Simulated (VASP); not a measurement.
# Li (Im-3m) in VASP: further runs

Runs on Li. Level: LDA. Tasks: single point.

All numbers are computed with VASP 6.6.1; they aren't measurements. Logs are shortened: lines on timing, memory, paths and dates and some standing lists are left out, and cuts for length are marked.

## Step 1: Starting point

Symmetry: Im-3m, No. 229, cubic system. The conventional cell has a = 3.363 Å, b = 3.363 Å, c = 3.363 Å, α = 90.00°, β = 90.00°, γ = 90.00°. Li (site symmetry m-3m) is surrounded by 8 Li at 2.91 Å.

## Step 2: Single point, LDA

File INCAR:

```
SYSTEM = Li
  PREC = Accurate
  ENCUT = 520
  EDIFF = 1E-7
  ISMEAR = -1
  SIGMA = 0.3
  LREAL = .False.
  LASPH = .True.
  NELM = 60
  ALGO = Normal
  ISIF = 2
  LWAVE = .False.
  LCHARG = .False.
  NBANDS = 8
```

File KPOINTS:

```
Automatic mesh
0
Gamma
  13 13 13
  0 0 0
```

File POSCAR:

```
Li
1.0
   -1.6816320888      1.6816320888      1.6816320888
    1.6816320888     -1.6816320888      1.6816320888
    1.6816320888      1.6816320888     -1.6816320888
Li
1
Direct
    0.0000000000      0.0000000000      0.0000000000
```

Potentials or basis: VASP PAW LDA potentials, release 64 (Li_sv).

Command:

```sh
$ cat potpaw_LDA.64/Li_sv/POTCAR > POTCAR
$ mpirun -np 1 vasp_std > vasp.out
```

OUTCAR:

```text
SYSTEM = Li
   PREC = Accurate
   ENCUT = 520
   EDIFF = 1E-7
   ISMEAR = -1
   LREAL = .False.
   LASPH = .True.
   NELM = 60
   ISIF = 2

 ion  position               nearest neighbor table
   1  0.000  0.000  0.000-

  LATTYP: Found a body centered cubic cell.
 ALAT       =     3.3632641776

  Lattice vectors:

 A1 = (  -1.6816320888,   1.6816320888,   1.6816320888)
 A2 = (   1.6816320888,  -1.6816320888,   1.6816320888)
 A3 = (   1.6816320888,   1.6816320888,  -1.6816320888)

Analysis of symmetry for initial positions (statically):
=====================================================================
 Subroutine PRICEL returns:
 Original cell was already a primitive cell.

 Routine SETGRP: Setting up the symmetry group for a
 body centered cubic supercell.

 Subroutine GETGRP returns: Found 48 space group operations
 (whereof 48 operations were pure point group operations)
 out of a pool of 48 trial point group operations.

The static configuration has the point symmetry O_h .

Analysis of symmetry for dynamics (positions and initial velocities):
=====================================================================
 Subroutine PRICEL returns:
 Original cell was already a primitive cell.

 Routine SETGRP: Setting up the symmetry group for a
 body centered cubic supercell.

 Subroutine GETGRP returns: Found 48 space group operations
 (whereof 48 operations were pure point group operations)
 out of a pool of 48 trial point group operations.

The dynamic configuration has the point symmetry O_h .

 Subroutine INISYM returns: Found 48 space group operations
 (whereof 48 operations are pure point group operations),
 and found     1 'primitive' translations

----------------------------------------------------------------------------------------

                                     Primitive cell

  volume of cell :      19.0219

  direct lattice vectors                    reciprocal lattice vectors
    -1.681632089  1.681632089  1.681632089     0.000000000  0.297330197  0.297330197
     1.681632089 -1.681632089  1.681632089     0.297330197  0.000000000  0.297330197
     1.681632089  1.681632089 -1.681632089     0.297330197  0.297330197  0.000000000

  length of vectors
     2.912672217  2.912672217  2.912672217     0.420488397  0.420488397  0.420488397

  position of ions in fractional coordinates (direct lattice)
     0.000000000  0.000000000  0.000000000

  ion indices of the primitive-cell ions
   primitive index   ion index
                 1           1

----------------------------------------------------------------------------------------

 KPOINTS: Automatic mesh

Automatic generation of k-mesh.
 Grid dimensions read from file:
 generate k-points for:   13   13   13

 Generating k-lattice:

  Cartesian coordinates                     Fractional coordinates (reciprocal lattice)
     0.000000000  0.022871554  0.022871554     0.076923077  0.000000000  0.000000000
     0.022871554  0.000000000  0.022871554     0.000000000  0.076923077  0.000000000
     0.022871554  0.022871554  0.000000000     0.000000000  0.000000000  0.076923077

  Length of vectors
     0.032345261  0.032345261  0.032345261

  Shift w.r.t. Gamma in fractional coordinates (k-lattice)
     0.000000000  0.000000000  0.000000000

 Subroutine IBZKPT returns following result:
 ===========================================

 Found     84 irreducible k-points:

 Following reciprocal coordinates:
            Coordinates               Weight
  0.000000  0.000000  0.000000      1.000000
  0.076923  0.000000  0.000000     12.000000
  0.153846  0.000000  0.000000     12.000000
  0.230769  0.000000  0.000000     12.000000
  0.307692  0.000000  0.000000     12.000000
  0.384615  0.000000  0.000000     12.000000
[... 16 lines left out ...]
  0.153846  0.076923  0.076923     24.000000
  0.230769  0.076923  0.076923     24.000000
 [... further k-points ...]
   k-points           NKPTS =     84   k-points in BZ     NKDIM =     84   number of bands    NBANDS=      8
   number of dos      NEDOS =    301   number of ions     NIONS =      1
   total plane-waves  NPLWV =  13824
   dimension x,y,z NGX =    24 NGY =   24 NGZ =   24
   dimension x,y,z NGXF=    48 NGYF=   48 NGZF=   48
   ions per type =               1
   NGX,Y,Z   is equivalent  to a cutoff of  13.70, 13.70, 13.70 a.u.
   NGXF,Y,Z  is equivalent  to a cutoff of  27.40, 27.40, 27.40 a.u.
 SYSTEM =  Li
   PREC   = accura    normal or accurate (medium, high low for compatibility)
   ISTART =      0    job   : 0-new  1-cont  2-samecut
   ICHARG =      2    charge: 1-file 2-atom 10-const
   ISPIN  =      1    spin polarized calculation?
   LNONCOLLINEAR =      F non collinear calculations
   LSORBIT =      F    spin-orbit coupling
   LASPH  =      T    aspherical Exc in radial PAW
   ENCUT  =  520.0 eV  38.22 Ry    6.18 a.u.   5.42  5.42  5.42*2*pi/ulx,y,z
   NELM   =     60;   NELMIN=  2; NELMDL= -5     # of ELM steps
   EDIFF  = 0.1E-06   stopping-criterion for ELM
   LREAL  =      F    real-space projection
   EDIFFG = 0.1E-05   stopping-criterion for IOM
   NSW    =      0    number of steps for IOM
   IBRION =     -1    ionic relax: 0-MD 1-quasi-New 2-CG
   NFREE  =      0    steps in history (QN), initial steepest desc. (CG)
   ISIF   =      2    stress and relaxation
   ISYM   =      2    0-nonsym 1-usesym 2-fastsym
   POTIM  = 0.5000    time-step for ionic-motion
   TEBEG  =    0.0;   TEEND  =   0.0 temperature during run
   PSTRESS=    0.0 pullay stress
   NELECT =       3.0000    total number of electrons
   NUPDOWN=      -1.0000    fix difference up-down
   EMIN   =  10.00;   EMAX   =-10.00  energy-range for DOS
   EFERMI =   0.00;   METHOD = LEGACY
   ISMEAR =    -1;   SIGMA  =   0.30  broadening in eV -4-tet -1-fermi 0-gaus
   EFERMI_NEDOS =   21; number of points for ismear=-14 and -15
   IALGO  =     38    algorithm
   IMIX   =      4    mixing-type and parameters
     AMIX     =   0.40;   BMIX     =  1.00
     AMIX_MAG =   1.60;   BMIX_MAG =  1.00
  volume/ion in A,a.u.               =      19.02       128.37
  Fermi-wavevector in a.u.,A,eV,Ry     =   0.884500  1.671462 10.644374  0.782339
  Thomas-Fermi vector in A             =   2.005408
   LORBIT       =      0    0 simple, 1 ext, 2 COOP (PROOUT), +10 PAW based schemes
   GGA     = CA    functional components
   LHFCALC =     F    Hartree Fock is set to
   AEXX    =    0.0000 exact exchange contribution
   IVDW    =     0    specifies the selected vdW correction
   LEPSILON=     F    determine dielectric tensor
   LRPA    =     F    only Hartree local field effects (RPA)
 non-spin polarized calculation
  energy-cutoff  :      520.00
  volume of cell :       19.02
 maximum number of plane-waves:       533
 NGX is ok and might be reduce to    24
   NGX = 11   NGY = 11   NGZ = 11

 number of electron       3.0000006 magnetization

 Free energy of the ion-electron system (eV)
  ---------------------------------------------------
  ext. energy  EPLUGINS =         0.00000000
  ---------------------------------------------------
  free energy    TOTEN  =        -2.11416657 eV

  energy without entropy =       -1.98027141  energy(sigma->0) =       -2.04721899

 E-fermi :   0.7654     XC(G=0):  -7.3062

 val. band max:        0.7022503466   @ k =  -0.3077   0.4615   0.0769
 cond. band min:       0.8097612675   @ k =  -0.3846   0.4615   0.0769
 fundamental gap:      0.1075109209
 Fermi energy:         0.7654098477

 k-point     1 :       0.0000    0.0000    0.0000
  band No.  band energies     occupation
      1     -44.7461      2.00000
      2      -2.7871      1.99999
      3      15.7938      0.00000
      4      15.7938      0.00000
      5      15.7938      0.00000
      6      20.9547      0.00000
      7      20.9547      0.00000
      8      20.9547      0.00000

 k-point     2 :       0.0769    0.0000    0.0000
  band No.  band energies     occupation
      1     -44.7445      2.00000
      2      -2.6748      1.99998
      3      15.0419      0.00000
      4      15.2463      0.00000
      5      15.6008      0.00000
      6      19.4507      0.00000
      7      19.6675      0.00000
      8      21.1226      0.00000

 k-point     3 :       0.1538    0.0000    0.0000
  band No.  band energies     occupation
      1     -44.7400      2.00000
      2      -2.3375      1.99994
      3      12.9613      0.00000
      4      14.1826      0.00000
      5      15.0740      0.00000
      6      18.1548      0.00000
      7      18.4376      0.00000
      8      20.8011      0.00000

 k-point     4 :       0.2308    0.0000    0.0000
  band No.  band energies     occupation
      1     -44.7338      2.00000
      2      -1.7754      1.99958
      3      10.4478      0.00000
      4      13.1504      0.00000
      5      14.3924      0.00000
      6      16.9164      0.00000
      7      18.1968      0.00000
      8      21.1206      0.00000

 k-point     5 :       0.3077    0.0000    0.0000
  band No.  band energies     occupation
      1     -44.7272      2.00000
      2      -0.9970      1.99440
      3       8.0559      0.00000
      4      12.3227      0.00000
      5      13.7560      0.00000
      6      15.9819      0.00000
      7      18.2888      0.00000
      8      21.9113      0.00000

 k-point     6 :       0.3846    0.0000    0.0000
  band No.  band energies     occupation
      1     -44.7217      2.00000
      2      -0.0494      1.87593
      3       5.9914      0.00000
      4      11.7550      0.00000
      5      13.2864      0.00000
      6      15.3573      0.00000
      7      18.5140      0.00000
      8      23.0111      0.00000

 k-point     7 :       0.4615    0.0000    0.0000
  band No.  band energies     occupation
      1     -44.7186      2.00000
      2       0.8325      0.88863
      3       4.5420      0.00001
      4      11.4675      0.00000
      5      13.0407      0.00000
      6      15.0447      0.00000
      7      18.6988      0.00000
      8      24.0918      0.00000

 k-point     8 :       0.0769    0.0769    0.0000
  band No.  band energies     occupation
      1     -44.7414      2.00000
      2      -2.4498      1.99996
      3      14.0466      0.00000
      4      14.0815      0.00000
      5      14.9967      0.00000
      6      18.5932      0.00000
      7      18.8855      0.00000
      8      20.8651      0.00000

 k-point     9 :       0.1538    0.0769    0.0000
  band No.  band energies     occupation
      1     -44.7361      2.00000
      2      -1.9993      1.99980
      3      11.7226      0.00000
      4      13.0081      0.00000
      5      14.1764      0.00000
      6      18.2078      0.00000
      7      18.2454      0.00000
      8      20.9876      0.00000

 k-point    10 :       0.2308    0.0769    0.0000
  band No.  band energies     occupation
      1     -44.7297      2.00000
      2      -1.3252      1.99812
      3       9.2453      0.00000
      4      12.1118      0.00000
      5      13.3804      0.00000
      6      17.5077      0.00000
      7      18.2543      0.00000
      8      21.5372      0.00000
[... 78 lines left out ...]
 k-point    18 :       0.2308    0.2308    0.0000
  band No.  band energies     occupation
      1     -44.7201      2.00000
      2       0.2525      1.69359
      3       6.6328      0.00000
      4       8.8584      0.00000
      5      12.1936      0.00000
      6      18.7261      0.00000
      7      19.6120      0.00000
      8      23.4758      0.00000

 k-point    19 :       0.3077    0.2308    0.0000
  band No.  band energies     occupation
      1     -44.7168      2.00000
      2       1.3136      0.27716
      3       5.0435      0.00000
      4       8.1870      0.00000
      5      11.9065      0.00000
      6      19.1116      0.00000
      7      20.2599      0.00000
      8      23.2837      0.00000

 k-point    20 :       0.3846    0.2308    0.0000
  band No.  band energies     occupation
      1     -44.7156      2.00000
      2       2.0418      0.02800
      3       4.1051      0.00003
      4       7.9919      0.00000
      5      11.8087      0.00000
      6      19.2267      0.00000
      7      20.8768      0.00000
      8      22.3006      0.00000

 k-point    21 :       0.3077    0.3077    0.0000
  band No.  band energies     occupation
      1     -44.7151      2.00000
      2       2.4535      0.00717
      3       3.8884      0.00006
      4       7.4239      0.00000
      5      11.7690      0.00000
      6      20.0841      0.00000
      7      20.7982      0.00000
      8      21.7904      0.00000

 k-point    22 :       0.0769    0.0769    0.0769
  band No.  band energies     occupation
      1     -44.7374      2.00000
      2      -2.1127      1.99986
      3      13.0132      0.00000
      4      13.0132      0.00000
      5      13.1643      0.00000
      6      18.8383      0.00000
      7      18.8383      0.00000
      8      22.4250      0.00000

 k-point    23 :       0.1538    0.0769    0.0769
  band No.  band energies     occupation
      1     -44.7318      2.00000
      2      -1.5494      1.99911
      3      10.5117      0.00000
      4      11.9765      0.00000
      5      12.3284      0.00000
      6      18.9348      0.00000
      7      19.1539      0.00000
      8      22.2902      0.00000

 k-point    24 :       0.2308    0.0769    0.0769
  band No.  band energies     occupation
      1     -44.7258      2.00000
      2      -0.7653      1.98791
      3       8.1193      0.00000
      4      11.1451      0.00000
      5      11.6710      0.00000
      6      18.7356      0.00000
      7      19.4212      0.00000
      8      22.6149      0.00000

 [... further k-points ...]
[... 5 lines left out ...]
  --------------------------------------------------------------------------------------
  -------------------------------------------------------------------------------------
  Total        0.0041952      0.0041952      0.0041952      0.0000000      0.0000000     -0.0000000
  in kB        0.3533510      0.3533510      0.3533510      0.0000000      0.0000000     -0.0000000
  external PRESSURE =       0.3533510 kB  Pullay stress =       0.0000000 kB

 VOLUME and BASIS-vectors are now :
 -----------------------------------------------------------------------------
  energy-cutoff  :      520.00
  volume of cell :       19.02
      direct lattice vectors                 reciprocal lattice vectors
    -1.681632089  1.681632089  1.681632089     0.000000000  0.297330197  0.297330197
     1.681632089 -1.681632089  1.681632089     0.297330197  0.000000000  0.297330197
     1.681632089  1.681632089 -1.681632089     0.297330197  0.297330197  0.000000000

 POSITION                                       TOTAL-FORCE (eV/Angst)
 -----------------------------------------------------------------------------------
      0.00000      0.00000      0.00000         0.000000      0.000000     -0.000000
 -----------------------------------------------------------------------------------
    total drift:                               -0.000000      0.000000      0.000000

  FREE ENERGIE OF THE ION-ELECTRON SYSTEM (eV)
  ---------------------------------------------------
  free  energy   TOTEN  =        -2.1141665719 eV

  energy  without entropy=       -1.9802714123  energy(sigma->0) =       -2.04721899
```

Run time: 3.8 s. Hardware: 1 thread of Intel Xeon 6975P-C (Granite Rapids), shared host; peak memory 0.12 GiB.

Results:

| Property | Result |
| --- | --- |
| Free energy | -2.1142 eV |
| Band gap on the k mesh | none (metal or under the smearing width) |

Caveat: the cutoff is under 1.25 times the usual one of these potentials, so pressure, stress and relaxed cells hold a basis-set (Pulay) error.

## Step 3: Single point, LDA

File INCAR:

```
SYSTEM = Li
PREC = Accurate
ENCUT = 520
EDIFF = 1E-6
ISMEAR = -1
SIGMA = 0.6
LREAL = .FALSE.
LASPH = .TRUE.
NELM = 60
ALGO = Normal
ISIF = 2
LWAVE = .FALSE.
LCHARG = .FALSE.
NBANDS = 8
```

File KPOINTS:

```
Automatic mesh
0
G
  13 13 13
  0 0 0
```

POSCAR is that of step 2.

Potentials or basis: VASP PAW LDA potentials, release 64 (Li_sv).

Command:

```sh
$ cat potpaw_LDA.64/Li_sv/POTCAR > POTCAR
$ mpirun -np 1 vasp_std > vasp.out
```

Run time: 3.4 s. Hardware: 1 thread of Intel Xeon 6975P-C (Granite Rapids), shared host; peak memory 0.12 GiB.

It converged, with:

* Free energy: -2.3000 eV
* Band gap on the k mesh: none (metal or under the smearing width)

Levels at points of the mesh, in eV from the Fermi level:
| k point | band 1 | band 2 | band 3 | band 4 |
| --- | --- | --- | --- | --- |
| (0.00, 0.00, 0.00) | -45.47 | -3.51 | 15.07 | 15.07 |

Caveat: the cutoff is under 1.25 times the usual one of these potentials, so pressure, stress and relaxed cells hold a basis-set (Pulay) error.

## Step 4: Single point, LDA

File INCAR:

```
PREC = Accurate
ENCUT = 520
EDIFF = 1E-7
ISMEAR = -1
SIGMA = 1.0
LREAL = False
LASPH = True
NELM = 80
ALGO = Normal
ISIF = 2
LWAVE = False
LCHARG = True
LELF = True
LVHAR = True
NBANDS = 8
```

File KPOINTS:

```
regular mesh
0
Gamma
  13 13 13
```

POSCAR is that of step 3.

Command:

```sh
$ cat potpaw_LDA.64/Li_sv/POTCAR > POTCAR
$ mpirun -np 1 vasp_std > vasp.out
```

It took 3.9 s on 1 thread of Intel Xeon 6975P-C (Granite Rapids), shared host; peak memory 0.12 GiB.

The run converged. Its results:

| Item | Value |
| --- | --- |
| Free energy | -2.6801 eV |
| Band gap on the k mesh | none (metal or under the smearing width) |

Levels at points of the mesh, in eV from the Fermi level:
| k point | band 1 | band 2 | band 3 | band 4 | band 5 | band 6 |
| --- | --- | --- | --- | --- | --- | --- |
| (0.00, 0.00, 0.00) | -45.41 | -3.44 | 15.14 | 15.14 | 15.14 | 20.31 |

Caveat: the cutoff is under 1.25 times the usual one of these potentials, so pressure, stress and relaxed cells hold a basis-set (Pulay) error.

## Step 5: Single point, LDA

File INCAR:

```
ALGO = Normal ; EDIFF = 1E-6
ENCUT = 520 ; ISIF = 2
ISMEAR = 1 ; LASPH = T
LCHARG = T ; LELF = T
LREAL = F ; LVHAR = T
LWAVE = F ; NBANDS = 8
NELM = 60 ; PREC = Accurate
SIGMA = 1.0
```

File KPOINTS:

```
k-points
0
Gamma
  13 13 13
```

POSCAR is that of step 4.

Command:

```sh
$ cat potpaw_LDA.64/Li_sv/POTCAR > POTCAR
$ mpirun -np 1 vasp_std > vasp.out
```

Wall time 5.9 s (1 thread of Intel Xeon Platinum 8259CL at 2.50GHz (Skylake/Cascade Lake), shared host); peak memory 0.12 GiB.

It converged, with:

```
Free energy            : -2.0498 eV
Band gap on the k mesh : none (metal or under the smearing width)
```

Levels at points of the mesh, in eV from the Fermi level:
| k point | band 1 | band 2 | band 3 | band 4 |
| --- | --- | --- | --- | --- |
| (0.00, 0.00, 0.00) | -45.52 | -3.56 | 15.02 | 15.02 |

Caveat: the cutoff is under 1.25 times the usual one of these potentials, so pressure, stress and relaxed cells hold a basis-set (Pulay) error.

## Step 6: Single point, LDA

File INCAR:

```
PREC = Accurate
ENCUT = 520
EDIFF = 1E-6
ISMEAR = 1
SIGMA = 0.01
LREAL = False
LASPH = True
NELM = 80
ALGO = Normal
ISIF = 2
LWAVE = False
LCHARG = False
NBANDS = 8
```

File KPOINTS:

```
regular mesh
0
Gamma
  13 13 13
```

POSCAR is that of step 5.

Potentials or basis: VASP PAW LDA potentials, release 64 (Li_sv).

Command:

```sh
$ cat potpaw_LDA.64/Li_sv/POTCAR > POTCAR
$ mpirun -np 1 vasp_std > vasp.out
```

It took 6.6 s on 1 thread of Intel Xeon Platinum 8259CL at 2.50GHz (Skylake/Cascade Lake), shared host; peak memory 0.12 GiB.

It converged, with:

* Free energy: -2.0457 eV
* Band gap on the k mesh: none (metal or under the smearing width)

Levels at points of the mesh, in eV from the Fermi level:
```csv
k point,band 1,band 2,band 3,band 4,band 5,band 6
"(0.00, 0.00, 0.00)",-45.56,-3.60,14.98,14.98,14.98,20.14
```

Caveat: the cutoff is under 1.25 times the usual one of these potentials, so pressure, stress and relaxed cells hold a basis-set (Pulay) error.

## Step 7: The runs side by side

| smearing | gap on the mesh (eV) |
| --- | --- |
| fermi-dirac 0.3 eV | none |
| fermi-dirac 0.6 eV | none |
| fermi-dirac 1 eV | none |
| methfessel-paxton 1 eV | none |
| methfessel-paxton 0.01 eV | none |

Alike in all rows: task single point; level LDA; potentials or basis VASP PAW LDA potentials, release 64 (Li_sv); no spin polarisation; cell as given; k mesh 13 × 13 × 13; cutoff (eV) 520.

Every run on the cell as given and a fine mesh finds a metal.

Caveats: the cutoff is under 1.25 times the usual one of these potentials, so pressure, stress and relaxed cells hold a basis-set (Pulay) error.

Absolute energies hang on the potentials; compare differences alone.
